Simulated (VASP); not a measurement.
Data:

```
ZrN
1.0
    0.00000     2.25406     2.25406
    2.25406     0.00000     2.25406
    2.25406     2.25406     0.00000
Zr N
1 1
Direct
  0.00000   0.00000   0.00000
  0.50000   0.50000   0.50000
```

Level of theory: PBEsol GGA, VASP's PBE PAW potentials (set 64) (plane waves; VASP). Numerical set-up: 520 eV cut-off, 14×14×14 Γ-centred mesh, first-order Methfessel-Paxton smearing of 0.10 eV, potentials Zr_sv N.

Question: Give the stress tensor in GPa (positive for a compressed cell).

Answer: 
```
8.83  0.00  0.00
0.00  8.83  0.00
0.00  0.00  8.83
```
The pressure is its mean diagonal, 8.83 GPa.

The compound is ZrN in the rock salt structure. This cell is one point of a volume scan, at 0.97 of the reference volume. The electron count is odd and the run is not spin-polarised, which forces a metal.
